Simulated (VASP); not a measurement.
Here is the system:

```
CELL_PARAMETERS angstrom
      0.00000     2.89160     2.89160
      2.89160     0.00000     2.89160
      2.89160     2.89160     0.00000
ATOMIC_POSITIONS crystal
  Ga 0.00000 0.00000 0.00000
  Fe 0.50000 0.50000 0.50000
  Fe 0.75000 0.75000 0.75000
  Fe 0.25000 0.25000 0.25000
```

Level of theory: PBE GGA, VASP's PBE PAW potentials (set 64) (plane waves; VASP 6.6.1). Run with 400 eV cut-off, 8×8×8 Γ-centred mesh, first-order Methfessel-Paxton smearing of 0.10 eV, potentials Ga_d Fe.

The run has a spin-polarised start.

**Question.** Give the stress tensor in GPa (positive for a compressed cell).

**Answer.** 
```
-2.91   0.00   0.00
 0.00  -2.91   0.00
 0.00   0.00  -2.91
```
The pressure is its mean diagonal, -2.91 GPa.

The structure comes from a computed database's GaFe3 entry (Fm-3m); how it stands against other phases isn't given here. The cell was not relaxed at this level.
